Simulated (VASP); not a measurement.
Method: PBE GGA with spin-orbit coupling, VASP's PBE PAW potentials (set 64) (plane waves; VASP).

The input files of a VASP run:

### INCAR
```
SYSTEM=Si2W
PREC=Accurate; ENCUT=300; LREAL=F
LASPH=T
EDIFF=1E-6; NELM=100; ALGO=Normal
LMAXMIX=6
ISMEAR=-1; SIGMA=0.05
GGA=PE; GGA_COMPAT=F
MAGMOM=0.0 0.0 0.0 0.0 0.0 0.0 0.0 0.0 0.0
LSORBIT=T; LNONCOLLINEAR=T
ISIF=2
LWAVE=F; LCHARG=F; LORBIT=11
```

POSCAR:
```
Si2W
1
   -1.6073650000     1.6073650000     3.9010300000
    1.6073650000    -1.6073650000     3.9010300000
    1.6073650000     1.6073650000    -3.9010300000
Si W
2 1
Direct
  0.3349900000   0.3349900000   0.0000000000
  0.6650100000   0.6650100000   0.0000000000
  0.0000000000   0.0000000000   0.0000000000
```

File KPOINTS:
```
Automatic
0
gamma
  12 12 12
```

POTCAR, in this order: Si W_sv (PBE.64 set). Program: vasp_ncl.

The run wrote:

File OSZICAR:
```
       N       E                     dE             d eps       ncg     rms          rms(c)
DAV:   1     0.135942742947E+03    0.13594E+03   -0.81967E+03 10484   0.102E+03
DAV:   2    -0.200662715423E+02   -0.15601E+03   -0.15055E+03 11086   0.324E+02
DAV:   3    -0.263409394616E+02   -0.62747E+01   -0.61322E+01 12504   0.633E+01
DAV:   4    -0.264320483063E+02   -0.91109E-01   -0.90657E-01 12094   0.741E+00
DAV:   5    -0.264332742566E+02   -0.12260E-02   -0.12255E-02 11806   0.885E-01    0.256E+01
DAV:   6    -0.256650556203E+02    0.76822E+00   -0.36190E+00 11580   0.159E+01    0.895E+00
DAV:   7    -0.255870295468E+02    0.78026E-01   -0.24102E-01 11122   0.341E+00    0.474E+00
DAV:   8    -0.255655427285E+02    0.21487E-01   -0.32925E-02 11678   0.166E+00    0.104E+00
DAV:   9    -0.255648240643E+02    0.71866E-03   -0.21505E-03 12308   0.353E-01    0.256E-01
DAV:  10    -0.255646097527E+02    0.21431E-03   -0.23037E-04 11704   0.147E-01    0.107E-01
DAV:  11    -0.255646011490E+02    0.86037E-05   -0.74366E-05 11584   0.826E-02    0.346E-02
DAV:  12    -0.255646000500E+02    0.10989E-05   -0.51164E-06 11192   0.187E-02    0.809E-03
DAV:  13    -0.255645996250E+02    0.42505E-06   -0.63779E-07  6670   0.715E-03
   1 F= -.25564600E+02 E0= -.25563578E+02  d E =-.204309E-02  mag=    -0.0000     0.0000    -0.0000
```

**OUTCAR**
```
------------------------ aborting loop because EDIFF is reached ----------------------------------------
  FORCE on cell =-STRESS in cart. coord.  units (eV):
  Direction    XX          YY          ZZ          XY          YZ          ZX
  --------------------------------------------------------------------------------------
  Total        0.8041777      0.8041777      1.3771076      0.0000000      0.0000000      0.0000000
  in kB       31.9590848     31.9590848     54.7280746      0.0000000      0.0000000      0.0000000
  external PRESSURE =      39.5487481 kB  Pullay stress =       0.0000000 kB
  volume of cell :       40.32
      direct lattice vectors                 reciprocal lattice vectors
    -1.607365000  1.607365000  3.901030000     0.000000000  0.311068115  0.128171278
     1.607365000 -1.607365000  3.901030000     0.311068115  0.000000000  0.128171278
     1.607365000  1.607365000 -3.901030000     0.311068115  0.311068115  0.000000000
 POSITION                                       TOTAL-FORCE (eV/Angst)
 -----------------------------------------------------------------------------------
      0.00000      0.00000      2.61361         0.000000      0.000000     -0.144384
      0.00000      0.00000      5.18845         0.000000      0.000000      0.144384
      0.00000      0.00000      0.00000        -0.000000     -0.000000     -0.000000
 -----------------------------------------------------------------------------------
    total drift:                               -0.000000      0.000000     -0.000000
  FREE ENERGIE OF THE ION-ELECTRON SYSTEM (eV)
  ---------------------------------------------------
  free  energy   TOTEN  =       -25.5645996250 eV

  energy  without entropy=      -25.5625565333  energy(sigma->0) =      -25.56357808

 total charge

# of ion       s       p       d       tot
------------------------------------------
    1        0.738   0.898   0.000   1.635
    2        0.738   0.898   0.000   1.635
    3        2.316   6.314   3.606  12.235
--------------------------------------------------
tot          3.792   8.109   3.606  15.506

 magnetization (x)

# of ion       s       p       d       tot
------------------------------------------
    1        0.000   0.000   0.000   0.000
    2        0.000   0.000   0.000   0.000
    3        0.000   0.000   0.000   0.000
--------------------------------------------------
tot          0.000   0.000   0.000   0.000

 magnetization (y)

# of ion       s       p       d       tot
------------------------------------------
    1       -0.000  -0.000   0.000  -0.000
    2        0.000  -0.000   0.000  -0.000
    3       -0.000  -0.000   0.000  -0.000
--------------------------------------------------
tot         -0.000  -0.000   0.000  -0.000

 magnetization (z)

# of ion       s       p       d       tot
------------------------------------------
    1        0.000   0.000   0.000   0.000
    2        0.000   0.000   0.000   0.000
    3       -0.000   0.000  -0.000   0.000
--------------------------------------------------
tot         -0.000   0.000  -0.000   0.000

 Ion:    1  E_soc:     -0.0010814

 Ion:    2  E_soc:     -0.0010814

 Ion:    3  E_soc:     -1.5358567
```
(Selected blocks of OUTCAR.)

At this cut-off the stress carries a Pulay error, which pulls relaxed volumes low.

The structure comes from a computed database's Si2W entry (I4/mmm); how it stands against other phases isn't given here. The cell was not relaxed at this level. The run is one of a series of settings (GGA_COMPAT = .FALSE., LNONCOLLINEAR = .TRUE., LSORBIT = .TRUE., MAGMOM = 0.0 0.0 0.0 0.0 0.0 0.0 0.0 0.0 0.0, program vasp_ncl against the base run), some of them coarse on purpose.
